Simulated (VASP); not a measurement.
Consider the following.

```
Mn3PtN
1.0
    3.73208     0.00000     0.00000
    0.00000     3.73208     0.00000
    0.00000     0.00000     3.73208
Mn Pt N
3 1 1
Cartesian
  0.00000   1.86604   1.86604
  1.86604   0.00000   1.86604
  1.86604   1.86604   0.00000
  0.00000   0.00000   0.00000
  1.86604   1.86604   1.86604
```

Method: PBEsol GGA with spin-orbit coupling, VASP's PBE PAW potentials (set 64) (plane waves; VASP). Numerical set-up: 520 eV cut-off, 8×8×8 Γ-centred mesh, Gaussian smearing of 0.050 eV, potentials Mn_pv Pt N.

Estimate the energy per atom (σ→0), band gap (over mesh and band path) with the smallest direct gap where there is one.

```yaml
band gap (over mesh and band path): none (metal, semimetal or under 0.01 eV)
energy per atom (σ→0): -9.330 eV/atom
```

The structure comes from a computed database's Mn3PtN entry (Pm-3m); how it stands against other phases isn't given here. It was relaxed first, which changed the volume by -17 %.
